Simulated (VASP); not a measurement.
# Cs2CdC (P4/mmm) in VASP: further runs

The runs below take Cs2CdC through single point, relaxation of cell and atoms, with PBE.

All numbers are computed with VASP 6.6.1; they aren't measurements. Logs are shortened: lines on timing, memory, paths and dates and some standing lists are left out, and cuts for length are marked.

## Step 1: The cell of the first run

Symmetry: P4/mmm, No. 123, tetragonal system. Conventional cell: a = 3.896 Å, b = 3.896 Å, c = 9.963 Å, α = 90.00°, β = 90.00°, γ = 90.00°. Cs (site symmetry 4mm) has 4 C at 3.30 Å and 1 Cs at 3.65 Å as nearest neighbours. Cd (site symmetry 4/mmm) has 4 Cd at 3.90 Å and 8 Cs at 4.19 Å as nearest neighbours. C (site symmetry 4/mmm) has 8 Cs at 3.30 Å as nearest neighbours.

The cell was built by a generator and needn't be a form met in nature.

## Step 2: Single point, PBE (species swapped into the Er2InAg type (P4/mmm, No. 123))

Contents of INCAR:

```
SYSTEM = Cs2CdC
PREC = Accurate ; ENCUT = 520
EDIFF = 1E-6 ; ISMEAR = 0
SIGMA = 0.1 ; LREAL = .FALSE.
LASPH = .TRUE. ; NELM = 80
ALGO = Fast ; ISIF = 2
LWAVE = .FALSE. ; LCHARG = .FALSE.
GGA = PE ; NBANDS = 25
```

Contents of KPOINTS:

```
regular mesh
0
G
  4 4 2
  0 0 0
```

Contents of POSCAR:

```
Cs2CdC
1.0
    3.8956430932      0.0000000000      0.0000000000
    0.0000000000      3.8956430932      0.0000000000
    0.0000000000      0.0000000000      9.9630739090
Cs Cd C
2 1 1
Direct
    0.0000000000      0.0000000000      0.6831837574
    0.0000000000      0.0000000000      0.3168162426
    0.5000000000      0.5000000000      0.0000000000
    0.5000000000      0.5000000000      0.5000000000
```

Potentials or basis: VASP PAW PBE potentials, release 64 (Cs_sv, Cd, C).

On the command line:

```bash
$ cat potpaw_PBE.64/Cs_sv/POTCAR potpaw_PBE.64/Cd/POTCAR potpaw_PBE.64/C/POTCAR > POTCAR
$ mpirun -np 1 vasp_std > vasp.out
```

OUTCAR:

```text
SYSTEM = Cs2CdC
   PREC = Accurate
   ENCUT = 520
   EDIFF = 1E-6
   ISMEAR = 0
   LREAL = .FALSE.
   LASPH = .TRUE.
   NELM = 80
   ISIF = 2
   GGA = PE

 ion  position               nearest neighbor table
   1  0.000  0.000  0.683-
   2  0.000  0.000  0.317-
   3  0.500  0.500  0.000-
   4  0.500  0.500  0.500-

  LATTYP: Found a simple tetragonal cell.
 ALAT       =     3.8956430932
 C/A-ratio  =     2.5574914515

  Lattice vectors:

 A1 = (   3.8956430932,   0.0000000000,   0.0000000000)
 A2 = (   0.0000000000,   3.8956430932,   0.0000000000)
 A3 = (   0.0000000000,   0.0000000000,   9.9630739090)

Analysis of symmetry for initial positions (statically):
=====================================================================
 Subroutine PRICEL returns:
 Original cell was already a primitive cell.

 Routine SETGRP: Setting up the symmetry group for a
 simple tetragonal supercell.

 Subroutine GETGRP returns: Found 16 space group operations
 (whereof 16 operations were pure point group operations)
 out of a pool of 16 trial point group operations.

The static configuration has the point symmetry D_4h.

Analysis of symmetry for dynamics (positions and initial velocities):
=====================================================================
 Subroutine PRICEL returns:
 Original cell was already a primitive cell.

 Routine SETGRP: Setting up the symmetry group for a
 simple tetragonal supercell.

 Subroutine GETGRP returns: Found 16 space group operations
 (whereof 16 operations were pure point group operations)
 out of a pool of 16 trial point group operations.

The dynamic configuration has the point symmetry D_4h.

 Subroutine INISYM returns: Found 16 space group operations
 (whereof 16 operations are pure point group operations),
 and found     1 'primitive' translations

----------------------------------------------------------------------------------------

                                     Primitive cell

  volume of cell :     151.2000

  direct lattice vectors                    reciprocal lattice vectors
     3.895643093  0.000000000  0.000000000     0.256697027  0.000000000  0.000000000
     0.000000000  3.895643093  0.000000000     0.000000000  0.256697027  0.000000000
     0.000000000  0.000000000  9.963073909     0.000000000  0.000000000  0.100370629

  length of vectors
     3.895643093  3.895643093  9.963073909     0.256697027  0.256697027  0.100370629

  position of ions in fractional coordinates (direct lattice)
     0.000000000  0.000000000  0.683183757
     0.000000000  0.000000000  0.316816243
     0.500000000  0.500000000  0.000000000
     0.500000000  0.500000000  0.500000000

  ion indices of the primitive-cell ions
   primitive index   ion index
                 1           1
                 2           2
                 3           3
                 4           4

----------------------------------------------------------------------------------------

 KPOINTS: regular mesh

Automatic generation of k-mesh.
 Grid dimensions read from file:
 generate k-points for:    4    4    2

 Generating k-lattice:

  Cartesian coordinates                     Fractional coordinates (reciprocal lattice)
     0.064174257  0.000000000  0.000000000     0.250000000  0.000000000  0.000000000
     0.000000000  0.064174257  0.000000000     0.000000000  0.250000000  0.000000000
     0.000000000  0.000000000  0.050185315     0.000000000  0.000000000  0.500000000

  Length of vectors
     0.064174257  0.064174257  0.050185315

  Shift w.r.t. Gamma in fractional coordinates (k-lattice)
     0.000000000  0.000000000  0.000000000

 Subroutine IBZKPT returns following result:
 ===========================================

 Found     12 irreducible k-points:

 Following reciprocal coordinates:
            Coordinates               Weight
  0.000000  0.000000  0.000000      1.000000
  0.250000  0.000000  0.000000      4.000000
  0.500000  0.000000  0.000000      2.000000
  0.250000  0.250000  0.000000      4.000000
  0.500000  0.250000  0.000000      4.000000
  0.500000  0.500000  0.000000      1.000000
  0.000000  0.000000  0.500000      1.000000
  0.250000  0.000000  0.500000      4.000000
  0.500000  0.000000  0.500000      2.000000
  0.250000  0.250000  0.500000      4.000000
  0.500000  0.250000  0.500000      4.000000
  0.500000  0.500000  0.500000      1.000000
   k-points           NKPTS =     12   k-points in BZ     NKDIM =     12   number of bands    NBANDS=     25
   number of dos      NEDOS =    301   number of ions     NIONS =      4
   total plane-waves  NPLWV =  72000
   dimension x,y,z NGX =    30 NGY =   30 NGZ =   80
   dimension x,y,z NGXF=    60 NGYF=   60 NGZF=  160
   ions per type =               2   1   1
   NGX,Y,Z   is equivalent  to a cutoff of  12.80, 12.80, 13.35 a.u.
   NGXF,Y,Z  is equivalent  to a cutoff of  25.60, 25.60, 26.70 a.u.
 SYSTEM =  Cs2CdC
   PREC   = accura    normal or accurate (medium, high low for compatibility)
   ISTART =      0    job   : 0-new  1-cont  2-samecut
   ICHARG =      2    charge: 1-file 2-atom 10-const
   ISPIN  =      1    spin polarized calculation?
   LNONCOLLINEAR =      F non collinear calculations
   LSORBIT =      F    spin-orbit coupling
   LASPH  =      T    aspherical Exc in radial PAW
   ENCUT  =  520.0 eV  38.22 Ry    6.18 a.u.   7.24  7.24 18.52*2*pi/ulx,y,z
   NELM   =     80;   NELMIN=  2; NELMDL= -5     # of ELM steps
   EDIFF  = 0.1E-05   stopping-criterion for ELM
   LREAL  =      F    real-space projection
   EDIFFG = 0.1E-04   stopping-criterion for IOM
   NSW    =      0    number of steps for IOM
   IBRION =     -1    ionic relax: 0-MD 1-quasi-New 2-CG
   NFREE  =      0    steps in history (QN), initial steepest desc. (CG)
   ISIF   =      2    stress and relaxation
   ISYM   =      2    0-nonsym 1-usesym 2-fastsym
   POTIM  = 0.5000    time-step for ionic-motion
   TEBEG  =    0.0;   TEEND  =   0.0 temperature during run
   PSTRESS=    0.0 pullay stress
   NELECT =      34.0000    total number of electrons
   NUPDOWN=      -1.0000    fix difference up-down
   EMIN   =  10.00;   EMAX   =-10.00  energy-range for DOS
   EFERMI =   0.00;   METHOD = LEGACY
   ISMEAR =     0;   SIGMA  =   0.10  broadening in eV -4-tet -1-fermi 0-gaus
   EFERMI_NEDOS =   21; number of points for ismear=-14 and -15
   IALGO  =     68    algorithm
   IMIX   =      4    mixing-type and parameters
     AMIX     =   0.40;   BMIX     =  1.00
     AMIX_MAG =   1.60;   BMIX_MAG =  1.00
  volume/ion in A,a.u.               =      37.80       255.09
  Fermi-wavevector in a.u.,A,eV,Ry     =   0.995521  1.881263 13.484227  0.991063
  Thomas-Fermi vector in A             =   2.127547
   LORBIT       =      0    0 simple, 1 ext, 2 COOP (PROOUT), +10 PAW based schemes
   GGA     = PE    functional components
   LHFCALC =     F    Hartree Fock is set to
   AEXX    =    0.0000 exact exchange contribution
   IVDW    =     0    specifies the selected vdW correction
   LEPSILON=     F    determine dielectric tensor
   LRPA    =     F    only Hartree local field effects (RPA)
 non-spin polarized calculation
 RMM-DIIS sequential band-by-band and
 Gauss-broadening in eV      SIGMA  =   0.10
  energy-cutoff  :      520.00
  volume of cell :      151.20
 maximum number of plane-waves:      4100
 NGX is ok and might be reduce to    30
   NGX = 15   NGY = 15   NGZ = 37

 number of electron      34.0000003 magnetization

 Free energy of the ion-electron system (eV)
  ---------------------------------------------------
  ext. energy  EPLUGINS =         0.00000000
  ---------------------------------------------------
  free energy    TOTEN  =        -6.51078835 eV

  energy without entropy =       -6.45295296  energy(sigma->0) =       -6.48187066

 E-fermi :   1.5245     XC(G=0):  -8.1312

 val. band max:        1.5229424266   @ k =   0.2500   0.0000   0.0000
 cond. band min:       1.5477031770   @ k =   0.2500   0.2500   0.5000
 fundamental gap:      0.0247607505
 Fermi energy:         1.5244899970

 k-point     1 :       0.0000    0.0000    0.0000
  band No.  band energies     occupation
      1     -20.7115      2.00000
      2     -20.5922      2.00000
      3      -8.5483      2.00000
      4      -7.3255      2.00000
      5      -7.2972      2.00000
      6      -7.2173      2.00000
[... 17 lines left out ...]
     24       6.4421      0.00000
     25       6.5149      0.00000

 k-point     2 :       0.2500    0.0000    0.0000
  band No.  band energies     occupation
      1     -20.6453      2.00000
      2     -20.5297      2.00000
      3      -8.3957      2.00000
      4      -7.8301      2.00000
      5      -7.5096      2.00000
      6      -7.3081      2.00000
[... 17 lines left out ...]
     24       6.8863      0.00000
     25       7.0767      0.00000

 k-point     3 :       0.5000    0.0000    0.0000
  band No.  band energies     occupation
      1     -20.5771      2.00000
      2     -20.4653      2.00000
      3      -8.6646      2.00000
      4      -8.0859      2.00000
      5      -7.9253      2.00000
      6      -7.3668      2.00000
[... 17 lines left out ...]
     24       7.3559      0.00000
     25       7.6965      0.00000

 k-point     4 :       0.2500    0.2500    0.0000
  band No.  band energies     occupation
      1     -20.5813      2.00000
      2     -20.4686      2.00000
      3      -8.2163      2.00000
      4      -7.7689      2.00000
      5      -7.5341      2.00000
      6      -7.4500      2.00000
[... 17 lines left out ...]
     24       6.7823      0.00000
     25       7.0123      0.00000
[... 141 lines left out ...]
 k-point    10 :       0.2500    0.2500    0.5000
  band No.  band energies     occupation
      1     -20.5811      2.00000
      2     -20.4688      2.00000
      3      -8.2124      2.00000
      4      -7.7593      2.00000
      5      -7.5615      2.00000
      6      -7.4769      2.00000
[... 17 lines left out ...]
     24       6.4107      0.00000
     25       7.2220      0.00000

 k-point    11 :       0.5000    0.2500    0.5000
  band No.  band energies     occupation
      1     -20.5152      2.00000
      2     -20.4059      2.00000
      3      -8.3940      2.00000
      4      -7.9737      2.00000
      5      -7.8232      2.00000
      6      -7.4955      2.00000
[... 17 lines left out ...]
     24       6.1302      0.00000
     25       6.5371      0.00000

 k-point    12 :       0.5000    0.5000    0.5000
  band No.  band energies     occupation
      1     -20.4517      2.00000
      2     -20.3448      2.00000
      3      -8.0481      2.00000
      4      -8.0481      2.00000
      5      -7.8288      2.00000
      6      -7.8288      2.00000
[... 17 lines left out ...]
     24       6.1011      0.00000
     25       6.4992      0.00000

------------------------ aborting loop because EDIFF is reached ----------------------------------------

  FORCE on cell =-STRESS in cart. coord.  units (eV):
  Direction    XX          YY          ZZ          XY          YZ          ZX
  --------------------------------------------------------------------------------------
  -------------------------------------------------------------------------------------
  Total       -0.1190350     -0.1190350      0.3456190      0.0000000      0.0000000     -0.0000000
  in kB       -1.2613441     -1.2613441      3.6623220      0.0000000      0.0000000     -0.0000000
  external PRESSURE =       0.3798779 kB  Pullay stress =       0.0000000 kB

 VOLUME and BASIS-vectors are now :
 -----------------------------------------------------------------------------
  energy-cutoff  :      520.00
  volume of cell :      151.20
      direct lattice vectors                 reciprocal lattice vectors
     3.895643093  0.000000000  0.000000000     0.256697027  0.000000000  0.000000000
     0.000000000  3.895643093  0.000000000     0.000000000  0.256697027  0.000000000
     0.000000000  0.000000000  9.963073909     0.000000000  0.000000000  0.100370629

 POSITION                                       TOTAL-FORCE (eV/Angst)
 -----------------------------------------------------------------------------------
      0.00000      0.00000      6.80661        -0.000000      0.000000      0.047882
      0.00000      0.00000      3.15646         0.000000      0.000000     -0.047882
      1.94782      1.94782      0.00000         0.000000     -0.000000     -0.000000
      1.94782      1.94782      4.98154         0.000000     -0.000000     -0.000000
 -----------------------------------------------------------------------------------
    total drift:                                0.000000      0.000000      0.000000

  FREE ENERGIE OF THE ION-ELECTRON SYSTEM (eV)
  ---------------------------------------------------
  free  energy   TOTEN  =        -6.5107883528 eV

  energy  without entropy=       -6.4529529631  energy(sigma->0) =       -6.48187066
```

It took 28 s on 1 thread of AMD EPYC 9R45 (Zen 5), shared host; peak memory 0.24 GiB.

Results:

- Free energy: -6.5108 eV
- Pressure: 0.0 GPa
- Largest force: 0.048 eV/Å
- Band gap on the k mesh: none (metal or under the smearing width)

Forces on the atoms (eV/Å):
```
Cs   0.000  0.000  0.048
Cs   0.000  0.000 -0.048
Cd   0.000  0.000  0.000
C    0.000  0.000  0.000
```

Caveat: the k mesh is coarse (spacing up to 0.40 Å⁻¹), so the values aren't converged.

## Step 3: Relaxation of cell and atoms, PBE (species swapped into the Er2InAg type (P4/mmm, No. 123))

Contents of INCAR:

```
PREC = Accurate
ENCUT = 600
EDIFF = 1E-6
ISMEAR = 0
SIGMA = 0.1
LREAL = F
LASPH = T
NELM = 60
ALGO = Normal
ISIF = 3
LWAVE = F
LCHARG = F
GGA = PE
IBRION = 2
NSW = 90
EDIFFG = -0.04
```

Contents of KPOINTS:

```
Automatic mesh
0
Gamma
  4 4 2
```

Contents of POSCAR:

```
Cs2CdC
1.0
    4.1195609400      0.0000000000      0.0000000000
    0.0000000000      4.1195609400      0.0000000000
    0.0000000000      0.0000000000      8.5309813900
Cs Cd C
2 1 1
Direct
    0.0000000000      0.0000000000      0.7664309700
    0.0000000000      0.0000000000      0.2335690300
    0.5000000000      0.5000000000      0.0000000000
    0.5000000000      0.5000000000      0.5000000000
```

Potentials or basis: VASP PAW PBE potentials, release 64 (Cs_sv, Cd, C).

On the command line:

```bash
$ cat potpaw_PBE.64/Cs_sv/POTCAR potpaw_PBE.64/Cd/POTCAR potpaw_PBE.64/C/POTCAR > POTCAR
$ mpirun -np 1 vasp_std > vasp.out
```

It took 4.1 min on 1 thread of AMD EPYC 9R45 (Zen 5), shared host; peak memory 0.3 GiB.

The run converged. Its results:

```yaml
Free_energy: -6.5107 eV
Relaxed_volume: 37.49 Å³/atom
Relaxed_cell: a = 3.874 Å, b = 3.874 Å, c = 9.991 Å, α = 90.00°, β = 90.00°, γ = 90.00°
Space_group_after_relaxing_to_0.05_Å: P4/mmm (No. 123)
Energy_gained_by_relaxing: 282.6 meV/atom
Ionic_steps: 14
Pressure_after_relaxing: 0.0 GPa
Largest_force_after_relaxing: 0.031 eV/Å
Band_gap_on_the_k_mesh: none (metal or under the smearing width)
```

Forces on the atoms (eV/Å):
```
Cs   0.000  0.000 -0.031
Cs   0.000  0.000  0.031
Cd   0.000  0.000  0.000
C    0.000  0.000  0.000
```

Stress tensor (GPa, compression positive):
```
-0.02  0.00  0.00
 0.00 -0.02  0.00
 0.00  0.00  0.07
```

The path:
| step | energy change (eV) | largest force (eV/Å) | pressure (GPa) | volume (Å³) |
| --- | --- | --- | --- | --- |
| 1 | 0.0000 | 1.5602 | 1.50 | 144.78 |
| 2 | -0.2699 | 1.2654 | 0.56 | 151.98 |
| 3 | -0.6302 | 0.5714 | -0.99 | 174.83 |
| 4 | -0.6387 | 0.4949 | -1.09 | 177.99 |
| 5 | -0.7640 | 0.3717 | -0.86 | 168.56 |
| 6 | -0.8764 | 0.1669 | 0.20 | 150.78 |
| 7 | -0.9852 | 0.1810 | 0.60 | 144.52 |
| 8 | -0.8290 | 0.4581 | 3.70 | 123.05 |
| 9 | -1.0371 | 0.2812 | 1.21 | 138.17 |
| 10 | -1.0373 | 0.3135 | 1.70 | 134.12 |
| 11 | -1.1094 | 0.1028 | 0.49 | 142.97 |
| 12 | -1.1103 | 0.0658 | 0.59 | 142.00 |
| 13 | -1.1266 | 0.0480 | 0.25 | 146.34 |
| 14 | -1.1302 | 0.0310 | 0.01 | 149.97 |

Final structure:
```
CELL_PARAMETERS angstrom
3.87426 0.00000 0.00000
0.00000 3.87426 0.00000
0.00000 0.00000 9.99108
ATOMIC_POSITIONS crystal
Cs 0.00000 0.00000 0.68509
Cs 0.00000 0.00000 0.31491
Cd 0.50000 0.50000 0.00000
C 0.50000 0.50000 0.50000
```

Levels at points of the mesh, in eV from the Fermi level:
```tsv
k point	band 15	band 16	band 17	band 18	band 19	band 20
(0.00, 0.00, 0.00)	-4.24	-0.95	0.73	0.73	1.05	2.41
(0.50, 0.00, 0.00)	-2.76	-0.93	0.03	0.33	0.63	1.29
(0.50, 0.50, 0.00)	-1.21	-0.78	-0.72	-0.72	1.05	1.05
(0.00, 0.00, 0.50)	-4.23	-0.57	0.20	0.73	0.73	2.73
(0.50, 0.00, 0.50)	-2.77	-0.57	-0.35	0.39	0.63	1.10
(0.50, 0.50, 0.50)	-1.42	-0.64	-0.64	-0.32	0.83	0.83
```

Caveat: the k mesh is coarse (spacing up to 0.38 Å⁻¹), so the values aren't converged.
